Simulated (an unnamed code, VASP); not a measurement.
# Si32HO63 (H_O): VASP beside the unnamed code

Wanted: the spread between two codes on one cell, functional and k mesh. Of the first pair: The structure shown is the start of the unnamed-code relaxation below; VASP solves that cell, so the two are compared at the walk's first step.

Main program and level: unnamed code; plane waves, with VASP 6.6.1 beside it; r2SCAN.

### 1. The starting structure

The cell holds 96 atoms: 32 Si, 63 O and 1 H. Cell: a = 9.926 Å, b = 9.926 Å, c = 11.836 Å, α = 53.4°, β = 53.4°, γ = 73.2°. It derives from SiO2 (SiO2 (P4_2/mnm)). Nearest the centre at fractional (0.528, 0.722, 0.375): H96 at 0.05 Å, Si26 at 1.72 Å, Si29 at 1.81 Å, Si12 at 1.83 Å, O86 at 2.34 Å, O88 at 2.49 Å, O65 at 2.50 Å, O83 at 2.50 Å. The cell carries charge +1.

### 2. The unnamed code: relaxation, r2SCAN

The unnamed code runs on its PAW soft_1 files.

The two programs are compared at the cell with which this relaxation starts, whose forces are those of its first step.

input.yaml

```yaml
crystal:
  lattice:
    - [0.0, 4.18479536, 2.66840475]
    - [4.18479536, 0.0, 2.66840475]
    - [4.18479536, 4.18479536, 0.0]
  atoms:
    - { symbol: Si, position: [0.0, 0.0, 0.0] }
    - { symbol: Si, position: [0.5, 0.5, 0.5] }
    - { symbol: Si, position: [0.25, 0.25, 0.25] }
    - { symbol: Si, position: [0.75, 0.75, 0.75] }
    - { symbol: O, position: [0.0, 0.0, 0.30610335] }
    - { symbol: O, position: [0.5, 0.5, 0.80610335] }
    - { symbol: O, position: [0.0, 0.0, 0.69389665] }
    - { symbol: O, position: [0.5, 0.5, 0.19389665] }
    - { symbol: O, position: [0.05610335, 0.44389665, 0.75] }
    - { symbol: O, position: [0.55610335, 0.94389665, 0.25] }
    - { symbol: O, position: [0.44389665, 0.05610335, 0.75] }
    - { symbol: O, position: [0.94389665, 0.55610335, 0.25] }
  supercell: [2, 2, 2]
  defects: [{ substitution: { at: 80, symbol: H } }]
total_charge: 1
basis:
  ecutwfc: 500
  xc_grid: 2
hamiltonian:
  xc: r2scan
  pseudopotentials: { kind: paw, paw: { folder: soft_1 } }
kpoints:
  mp_grid: { grid: [1, 1, 1], shift: [0.25, 0.25, 0.25] }
scf:
  occupations: { method: fixed }
  max_iter: 60
output:
  forces: true
  charged_corrections: { epsilon: [3.41, 3.41, 3.58], static_epsilon: [11.6, 11.6, 9.01] }
relax:
  f_tol: 0.02
  max_steps: 80
  random_displacement: { amplitude: 0.05, seed: 786 }
checkpoint:
  write: "../qp1.relax.run"
  compress: false
  write_wavefunctions: true
  write_every: 100000
```

Started as:

```console
> dft run input.yaml --threads 8 --pin off --max-ram 22609MiB --backend cpu --events-out ev --progress --plain --runs-dir out
```

Numbers of over 12 decimals in the logs are rounded to 6 here.

The program printed:

```text
Engine: dft, aarch64-unknown-linux-gnu
Pseudopotentials: kind: paw
Pseudopotential: Si, paw, valence charge 4, recommended cutoff 500 eV (meta_gga), soft_1/Si.paw
Pseudopotential: O, paw, valence charge 6, recommended cutoff 500 eV (meta_gga), soft_1/O.paw
Pseudopotential: H, paw, valence charge 1, recommended cutoff 500 eV (meta_gga), soft_1/H.paw
Functional definition: r2SCAN
  parameter k0 = 0.174
  parameter k1 = 0.065
  parameter a1 = 4.9479
  exchange = r2scan_x(k0 = k0, k1 = k1, a1 = a1)
  correlation = r2scan_c
Crystal: 96 atoms, lattice volume = 747.688 Å³
Basis set: ecut = 500 eV, 18959 PW (Γ), exchange–correlation on 150×150×180 points (8 copies of the dense FFT grid, shifted against one another)
Bands: 349, of which v1, the nominal top of the filled ones, is band 253 counted from 1 (252 counted from 0)
Symmetry: 1 space group operations
k-points: 1
Non-local potential: Si, projectors of the file, l = 0: 2, l = 1: 2, l = 2: 1
Non-local potential: O, projectors of the file, l = 0: 2, l = 1: 2, l = 2: 1
Non-local potential: H, projectors of the file, l = 0: 2, l = 1: 1
PAW form: soft (Blöchl's): semilocal exchange-correlation on the pseudo side does not see the compensation charge
PAW frozen core: Si, regenerated for the run's functional (the file was generated under x = pbe(κ = 0.804, μ = 0.219515), c = pbe(β = 0.066725))
PAW frozen core: O, regenerated for the run's functional (the file was generated under x = pbe(κ = 0.804, μ = 0.219515), c = pbe(β = 0.066725))
PAW one-centre angular grid: Si, 302 points (default); XC on 160 Gauss nodes
PAW one-centre angular grid: O, 302 points (default); XC on 160 Gauss nodes
PAW one-centre angular grid: H, 302 points (default); XC on 160 Gauss nodes
Initial density: superposition of atomic densities (chi_scale 0.1, normalization cell, long waves kept (reshape's long-wave potential 0.25 eV rms))
Initial wavefunctions: pseudopotential atomic-orbital guess
Functional: x = r2scan, c = r2scan; τ floored in thin density (d = 2e-4 eV/Å³)
SCF iter   1: F=—  HF=-56422.182161 eV  |F-HF|=—  |Δ(HF+E_count)|=         —  Δρ=1.51e-1  dr2=1.41e2  dr2_τ=1.79e1  ethr=3.10e-3  ⟨swp⟩=5.0  Hψ=1131  notcnv=0  defer=93
preconditioner: auto → Resta (q_TF=auto, 2.556 Å⁻¹)  ε∞=3.1  [insulator: Δε(μ)=5.540 eV  Ē_g=20.881 eV  n_scr=200 (ndim 8)  ℏωp=30.5 eV  f_vac=0.000  ε∞_Penn≈3.1]
SCF iter   2: F=—  HF=-56397.586429 eV  |F-HF|=—  |Δ(HF+E_count)|=    2.46e1  Δρ=5.21e-2  dr2=1.08e1  dr2_τ=2.53e0  ethr=3.10e-3  ⟨swp⟩=4.0  Hψ=804  notcnv=0  defer=94
SCF iter   3: F=—  HF=-56401.374105 eV  |F-HF|=—  |Δ(HF+E_count)|=    3.79e0  Δρ=2.48e-2  dr2=2.06e0  dr2_τ=1.71e-1  ethr=2.13e-3  ⟨swp⟩=3.0  Hψ=448  notcnv=0  defer=94
SCF iter   4: F=—  HF=-56401.861896 eV  |F-HF|=—  |Δ(HF+E_count)|=   4.88e-1  Δρ=2.84e-3  dr2=3.79e-2  dr2_τ=5.66e-3  ethr=4.08e-4  ⟨swp⟩=3.0  Hψ=451  notcnv=0  defer=94
SCF iter   5: F=—  HF=-56401.857810 eV  |F-HF|=—  |Δ(HF+E_count)|=   4.09e-3  Δρ=7.57e-4  dr2=2.51e-3  dr2_τ=4.80e-4  ethr=7.49e-6  ⟨swp⟩=3.0  Hψ=512  notcnv=0  defer=94
SCF iter   6: F=—  HF=-56401.858309 eV  |F-HF|=—  |Δ(HF+E_count)|=   4.98e-4  Δρ=1.84e-4  dr2=2.09e-4  dr2_τ=1.78e-5  ethr=4.96e-7  ⟨swp⟩=2.0  Hψ=539  notcnv=0  defer=94
SCF iter   7: F=-56401.858302 eV  HF=-56401.858303 eV  |F-HF|=1.32e-6  |Δ(HF+E_count)|=   5.86e-6  Δρ=3.45e-5  dr2=4.76e-6  dr2_τ=7.28e-7  ethr=1.98e-9  ⟨swp⟩=3.0  Hψ=1367  notcnv=0
SCF 1 converged in 7 iterations: F = -56401.858302 eV  dr2 = 4.76e-6
  greatest PAW one-centre occupation: 0.870 electrons in one spin orbital (limit 2), on the O atom at site 30 (counted from 0), in its partial waves of l = 0
relax step   1: F+E_penalty+E_count = -56401.85830160 eV  Δ(F+E_penalty+E_count) = +0.000e0 eV  max|allowed force component| = 3.892e0 eV/Å  Δτ_max = 0.0000 Å  (7 SCF iters, dr2 threshold 1.00e-5 eV, accepted)
Initial density: handed on by an earlier stage of this run
Initial wavefunctions: those handed on with the density
iter 1 solved again at ethr=8.46e-5 eV; its pass at ethr=3.10e-3 eV (dr2=4.28e-1 eV) is discarded
SCF iter   1: F=—  HF=-56404.496022 eV  |F-HF|=—  |Δ(HF+E_count)|=         —  Δρ=7.81e-3  dr2=4.40e-1  dr2_τ=2.02e0  ethr=8.46e-5  ⟨swp⟩=2.0  Hψ=1058  notcnv=0  defer=94
preconditioner: auto → Resta (q_TF=auto, 2.556 Å⁻¹)  ε∞=3.3  [insulator: Δε(μ)=4.477 eV  Ē_g=20.040 eV  n_scr=200 (ndim 8)  ℏωp=30.5 eV  f_vac=0.000  ε∞_Penn≈3.3]
SCF iter   2: F=—  HF=-56404.530475 eV  |F-HF|=—  |Δ(HF+E_count)|=   3.45e-2  Δρ=4.12e-3  dr2=1.13e-1  dr2_τ=3.30e-3  ethr=8.46e-5  ⟨swp⟩=3.0  Hψ=450  notcnv=0  defer=94
SCF iter   3: F=—  HF=-56404.505643 eV  |F-HF|=—  |Δ(HF+E_count)|=   2.48e-2  Δρ=9.91e-4  dr2=4.69e-3  dr2_τ=8.90e-4  ethr=2.23e-5  ⟨swp⟩=3.0  Hψ=452  notcnv=0  defer=94
SCF iter   4: F=—  HF=-56404.506322 eV  |F-HF|=—  |Δ(HF+E_count)|=   6.79e-4  Δρ=3.67e-4  dr2=5.43e-4  dr2_τ=5.40e-5  ethr=9.27e-7  ⟨swp⟩=2.0  Hψ=573  notcnv=0  defer=94
[...]
--- Relaxed structure (6 steps of the walk, 6 accepted, 0 SCFs on fresh bases) ---
  F+E_penalty+E_count = -56406.06745951 eV   max|allowed force component| = 4.286e-3 eV/Å
  atoms:
    - { symbol: Si, position: [0.000737987, 0.00137496, -0.00111985] }
    - { symbol: Si, position: [0.248253, 0.255959, 0.247820] }
    - { symbol: Si, position: [0.124006, 0.126492, 0.124583] }
    - { symbol: Si, position: [0.374151, 0.375876, 0.375093] }
    - { symbol: O, position: [-0.000496193, 0.000687242, 0.152783] }
    - { symbol: O, position: [0.248926, 0.251735, 0.402512] }
    - { symbol: O, position: [-0.00121622, 0.00159487, 0.346814] }
    - { symbol: O, position: [0.248824, 0.251713, 0.096740] }
    - { symbol: O, position: [0.026355, 0.224162, 0.374664] }
    - { symbol: O, position: [0.278990, 0.474078, 0.123385] }
    - { symbol: O, position: [0.216067, 0.034450, 0.374668] }
    - { symbol: O, position: [0.470814, 0.277389, 0.125739] }
    - { symbol: Si, position: [-0.00542956, 0.00225599, 0.501513] }
    - { symbol: Si, position: [0.249128, 0.249772, 0.750469] }
    - { symbol: Si, position: [0.124029, 0.126504, 0.624751] }
    - { symbol: Si, position: [0.374117, 0.375845, 0.874788] }
    - { symbol: O, position: [-0.00120114, 0.00170141, 0.652592] }
    - { symbol: O, position: [0.249865, 0.251024, 0.902428] }
    - { symbol: O, position: [-0.000507478, 0.000649899, 0.846911] }
    - { symbol: O, position: [0.249842, 0.251006, 0.596541] }
    - { symbol: O, position: [0.027887, 0.222632, 0.874662] }
    - { symbol: O, position: [0.280815, 0.472963, 0.622987] }
    - { symbol: O, position: [0.221827, 0.028692, 0.874663] }
    - { symbol: O, position: [0.471859, 0.275761, 0.626081] }
    - { symbol: Si, position: [-6.066257963638355e-5, 0.500945, -0.00083721] }
    - { symbol: Si, position: [0.250484, 0.751042, 0.247711] }
    - { symbol: Si, position: [0.126192, 0.625223, 0.124203] }
    - { symbol: Si, position: [0.357104, 0.893436, 0.374648] }
    - { symbol: O, position: [0.00026784, 0.501097, 0.152319] }
    - { symbol: O, position: [0.255415, 0.752171, 0.400694] }
    - { symbol: O, position: [0.000304011, 0.500977, 0.346161] }
    - { symbol: O, position: [0.250527, 0.750594, 0.096111] }
    - { symbol: O, position: [0.028328, 0.723240, 0.374362] }
    - { symbol: O, position: [0.277746, 0.972741, 0.125035] }
    - { symbol: O, position: [0.222297, 0.529712, 0.374697] }
    - { symbol: O, position: [0.471978, 0.778474, 0.124027] }
    - { symbol: Si, position: [-4.1413907830245567e-5, 0.500937, 0.499748] }
    - { symbol: Si, position: [0.250568, 0.751068, 0.750509] }
    - { symbol: Si, position: [0.126951, 0.624493, 0.624198] }
    - { symbol: Si, position: [0.375408, 0.875119, 0.874657] }
[...]
- { symbol: Si, position: [0.499462, -3.0006284140543515e-5, -0.00120825] }
    - { symbol: Si, position: [0.749578, 0.250573, 0.249567] }
    - { symbol: Si, position: [0.626026, 0.123587, 0.125116] }
    - { symbol: Si, position: [0.876544, 0.373968, 0.374666] }
[...]
- { symbol: Si, position: [0.499486, 4.5318762513846256e-5, 0.501601] }
    - { symbol: Si, position: [0.749574, 0.250594, 0.750156] }
    - { symbol: Si, position: [0.625309, 0.124322, 0.625117] }
    - { symbol: Si, position: [0.875224, 0.375298, 0.874662] }
[...]
- { symbol: Si, position: [0.501262, 0.499963, -0.000689339] }
    - { symbol: Si, position: [0.758743, 0.747337, 0.246895] }
    - { symbol: Si, position: [0.625118, 0.625378, 0.124565] }
    - { symbol: Si, position: [0.874644, 0.876375, 0.374231] }
[...]
- { symbol: H, position: [0.538272, 0.712238, 0.374638] }
[...]
- { symbol: Si, position: [0.503178, 0.491737, 0.502464] }
    - { symbol: Si, position: [0.750582, 0.749253, 0.750010] }
    - { symbol: Si, position: [0.625143, 0.625407, 0.624764] }
    - { symbol: Si, position: [0.874683, 0.876399, 0.874540] }
    - { symbol: O, position: [0.500646, 0.503186, 0.648809] }
    - { symbol: O, position: [0.750462, 0.750518, 0.903447] }
    - { symbol: O, position: [0.499998, 0.500073, 0.845880] }
    - { symbol: O, position: [0.750504, 0.750482, 0.595458] }
    - { symbol: O, position: [0.529006, 0.721535, 0.874652] }
    - { symbol: O, position: [0.776458, 0.971516, 0.625940] }
    - { symbol: O, position: [0.722536, 0.527997, 0.874658] }
    - { symbol: O, position: [0.973154, 0.779701, 0.623580] }
```

Run time: 74 s. Hardware: 8 threads of Arm Neoverse V2, shared host; peak memory 2.4 GiB.

### 3. VASP: single point, r2SCAN, start cell, pair 1

The same cell, functional and mesh now go to VASP, with its own data sets.

Lines of VASP's logs that name or quote its potential files are left out.

INCAR

```
SYSTEM = Si32HO63
PREC = Accurate
ENCUT = 580
EDIFF = 1E-06
NELM = 120
ISMEAR = 0
SIGMA = 0.01
LREAL = Auto
ALGO = Normal
METAGGA = R2SCAN
LASPH = .TRUE.
NELECT = 506
NBANDS = 320
LORBIT = 11
LWAVE = .FALSE.
LCHARG = .FALSE.
ISIF = 2
ISYM = 0
GGA_COMPAT = .FALSE.
EFERMI = MIDGAP
LMIXTAU = .TRUE.
NCORE = 2
```

POSCAR

```
Si32HO63
1.0
    0.0000000000      8.3695907132      5.3368094992
    8.3695907132      0.0000000000      5.3368094992
    8.3695907132      8.3695907132      0.0000000000
Si O H
32 63 1
Direct
    0.0012104445      0.9973634225      0.0044186240
    0.2527049411      0.2448432664      0.2501437816
[... 1 atom line left out ...]
    0.3768826214      0.3739481888      0.3785281528
[... 1 atom line left out ...]
    0.2523941464      0.2554210567      0.7478636065
[... 1 atom line left out ...]
    0.3802702579      0.3746971061      0.8702661612
[... 1 atom line left out ...]
    0.2534249467      0.7468074957      0.2472597515
[... 1 atom line left out ...]
    0.3719092954      0.8757211477      0.3725695224
[... 1 atom line left out ...]
    0.2460476253      0.7531849688      0.7481499747
    0.1192069142      0.6226732299      0.6278610386
[... 1 atom line left out ...]
    0.5023730917      0.0020250886      0.0015266980
[... 1 atom line left out ...]
    0.6266515789      0.1274461645      0.1267291080
    0.8755010291      0.3796460773      0.3752835503
    0.5054075580      0.0027490476      0.4975192622
[... 4 atom lines left out ...]
    0.7448288886      0.7460725575      0.2553418828
    0.6210824283      0.6266503231      0.1231255280
    0.8723648555      0.8784441253      0.3716848665
    0.4985876189      0.4937723297      0.5042456483
[... 1 atom line left out ...]
    0.6258325284      0.6270330650      0.6275439340
    0.8810691170      0.8749068085      0.8730563239
[... 6 atom lines left out ...]
    0.2256783700      0.0307780391      0.3687521309
[... 6 atom lines left out ...]
    0.2721842894      0.4731580356      0.6282843546
[... 1 atom line left out ...]
    0.4764926975      0.2823796213      0.6192111802
[... 1 atom line left out ...]
    0.2536521811      0.7543749934      0.3968900242
[... 3 atom lines left out ...]
    0.2816838241      0.9672350292      0.1250987913
    0.2275596577      0.5283341025      0.3739723852
    0.4663911499      0.7777042223      0.1259594405
[... 3 atom lines left out ...]
    0.2478207256      0.7556087580      0.5946953832
[... 1 atom line left out ...]
    0.2718971882      0.9726394588      0.6279779978
    0.2164336530      0.5274746691      0.8759951543
    0.4773328966      0.7775531924      0.6204740709
    0.5003898384      0.9947211451      0.1532709184
[... 1 atom line left out ...]
    0.4946137661      0.9991051872      0.3522753164
[... 2 atom lines left out ...]
    0.7805100826      0.4677150978      0.1283388994
    0.7205477740      0.0328102015      0.3757844499
[... 4 atom lines left out ...]
    0.7488594505      0.2553442785      0.5929128518
[... 1 atom line left out ...]
    0.7838416700      0.4702566824      0.6222904102
    0.7248745000      0.0338333011      0.8712711728
[... 1 atom line left out ...]
    0.5031842117      0.5003721268      0.1549198926
    0.7553524234      0.7499032919      0.4026160284
    0.5026165472      0.5057514676      0.3416909275
    0.7479664708      0.7556980316      0.0947031700
    0.7837805912      0.9711338387      0.1210494368
    0.7276052713      0.5258899117      0.3735314887
    0.9775627781      0.7769926358      0.1211437555
    0.5045638465      0.5017546291      0.6471076426
[... 7 atom lines left out ...]
    0.5263802676      0.7208731712      0.3723456388
```

KPOINTS

```
Points of the shifted mesh
1
Reciprocal
 0.2500000000  0.2500000000  0.2500000000 1
```

The projector-augmented-wave data sets are Si, O and H (PBE family, release 64).

Started as:

```console
> mpirun -np 8 vasp_std
```

The program printed:

```text
[banner, memory and clock lines left out]
running    8 mpi-ranks, on    1 nodes
[...]
|                                                                             |
|               ----> ADVICE to this user running VASP <----                  |
|                                                                             |
|     You enforced a specific xc type in the INCAR file but a different       |
|     [... a line on the potential file left out ...]
|     I HOPE YOU KNOW WHAT YOU ARE DOING!                                     |
|                                                                             |

 LDA part: xc-table for (None), standard interpolation
 POSCAR, INCAR and KPOINTS ok, starting setup
[...]
entering main loop
       N       E                     dE             d eps       ncg     rms          rms(c)
DAV:   1     0.276935960295E+04    0.27694E+04   -0.31135E+05   640   0.174E+03
DAV:   2    -0.961482840435E+03   -0.37308E+04   -0.36438E+04   744   0.372E+02
DAV:   3    -0.115922314673E+04   -0.19774E+03   -0.19647E+03   776   0.861E+01
DAV:   4    -0.116169497369E+04   -0.24718E+01   -0.24612E+01   768   0.105E+01
DAV:   5    -0.116173157781E+04   -0.36604E-01   -0.36544E-01   752   0.117E+00BRMIX: very serious problems
 the old and the new charge density differ
 old charge density:   507.00000 new  506.00000
    0.717E+01
DAV:   6    -0.100837369561E+04    0.15336E+03   -0.18866E+02   720   0.232E+01    0.385E+01
DAV:   7    -0.934812262378E+03    0.73561E+02   -0.26810E+01   728   0.131E+01    0.138E+01
DAV:   8    -0.979600671975E+03   -0.44788E+02   -0.23557E+01   704   0.980E+00    0.792E+00
DAV:   9    -0.932978721941E+03    0.46622E+02   -0.14521E+01   680   0.764E+00    0.234E+00
[...]
DAV:  21    -0.938318228757E+03    0.23097E-05   -0.15190E-06   456   0.417E-03    0.900E-04
DAV:  22    -0.938318230788E+03   -0.20309E-05   -0.44725E-07   376   0.198E-03    0.616E-04
DAV:  23    -0.938318231212E+03   -0.42429E-06   -0.29566E-07   368   0.186E-03
   1 F= -.93831823E+03 E0= -.93831823E+03  d E =0.000000E+00
```

Hardware: 8 MPI ranks of Intel Xeon 6975P-C (Granite Rapids), shared host.

From OUTCAR (step 3):

```text
  Total       -8.7754610     -5.9874848     -4.3227013     -3.7843111     -0.5215110      1.1842626
  in kB      -18.8044392    -12.8302427     -9.2628722     -8.1091864     -1.1175165      2.5376893
  external PRESSURE =     -13.6325180 kB  Pullay stress =       0.0000000 kB

 POSITION                                       TOTAL-FORCE (eV/Angst)
 -----------------------------------------------------------------------------------
      8.38451      0.04711      5.32920        -0.668829     -0.882447      1.380662
      4.14284      4.20864      2.65532         1.817824     -1.837193      0.838870
      2.11278      2.05370      1.35844         0.378696      1.179559     -0.686568
      6.29792      6.32248      4.00704        -1.344950     -1.257169     -0.730514
     12.56495     12.56567     10.62607        -0.028001     -0.825469      2.600269
      8.39708      8.37175      2.71011        -0.879544     -0.027717     -3.127616
      6.29118      6.23091      1.32148         0.205298      0.615652      0.577618
     10.41983     10.46648      4.02912         1.597097      0.595633     -1.167326
     12.55336      8.34802      2.71350         0.253982      0.690430     -2.495105
      8.31994      4.19053      5.33805         0.594048     -1.454273     -0.252113
      6.30259      2.07022      3.96569        -1.461832      1.156437      2.053186
     10.44768      6.23098      6.65837         3.397167     -2.371801      0.515455
      8.32520      4.16619      2.68194         0.103420      0.855409     -0.080625
     12.56556      8.32103      5.33271         0.434608      1.445608      0.838612
[...]
-----------------------------------------------------------------------------------
    total drift:                                0.002358     -0.007994     -0.011591

  FREE ENERGIE OF THE ION-ELECTRON SYSTEM (eV)
  ---------------------------------------------------
  free  energy   TOTEN  =      -938.3182312125 eV

  energy  without entropy=     -938.3182312125  energy(sigma->0) =     -938.31823121

[... 3 further parts left out ...]
[key lines of the parts left out:]
E-fermi :   9.7116
```

The run ends at a pressure of -1.36 GPa, with forces up to 4.6 eV/Å.

### 4. Side by side

Known differences besides the potentials themselves: VASP keeps PBE cores, the unnamed code makes them for the functional; fixed occupations in the unnamed code, narrow Gaussian smearing in VASP; the cutoff is 500 eV in the unnamed code and 580 eV in VASP (PREC = Accurate, projectors in real space). Total energies have different zeros and are not compared.

Forces on 10 of the 96 atoms, those with the largest forces and the largest differences (eV/Å; atoms numbered as in POSCAR):

| atom | unnamed code x, y, z | VASP x, y, z |
| --- | --- | --- |
| Si5 | -0.020, -0.842, 2.570 | -0.028, -0.825, 2.600 |
| Si6 | -0.855, -0.044, -3.128 | -0.880, -0.028, -3.128 |
| Si11 | -1.454, 1.148, 2.019 | -1.462, 1.156, 2.053 |
| Si12 | 3.381, -2.380, 0.500 | 3.397, -2.372, 0.515 |
| Si20 | -2.389, 1.042, -1.196 | -2.393, 1.031, -1.212 |
| Si26 | -2.123, 1.316, 3.892 | -2.111, 1.314, 3.863 |
| Si29 | -1.505, 0.706, -0.361 | -1.496, 0.686, -0.297 |
| O48 | 0.721, -0.582, -1.424 | 0.684, -0.547, -1.463 |
| O86 | 2.730, -2.736, -0.250 | 2.716, -2.722, -0.258 |
| O93 | 0.422, -1.005, -1.369 | 0.457, -1.045, -1.382 |

The forces differ by 18 meV/Å r.m.s., which is 1.7 % of the r.m.s. force of 1.068 eV/Å (both taken over all components). The cell carries a charge of +1 e against a uniform background, so its pressure also hangs on how the neutralising background is counted, and in a defect's cell a gap may be the spacing between its levels.

### 5. The unnamed code: relaxation, r2SCAN

This run makes the geometry at which the two programs are then compared.

The structure compared here is the end of the unnamed-code relaxation.

This is the run of step 2 again, met here at its other cell.

(Part 1 of 2 ends here.)

[Lines on the potential files, build, host, timing and source positions are cut from VASP's logs without a mark.]

[Logs are printed without paths, hosts, clocks, repeated set-up lines and the standing remarks that a program may print on its own settings, such as how far it seeks lower states.]

[Hosts, paths, dates, database ids (printed as entryN), source tags and the programs' standing remarks are cut or masked in the printed files.]

[VASP runs that did not converge can be left out without a line of their own.]
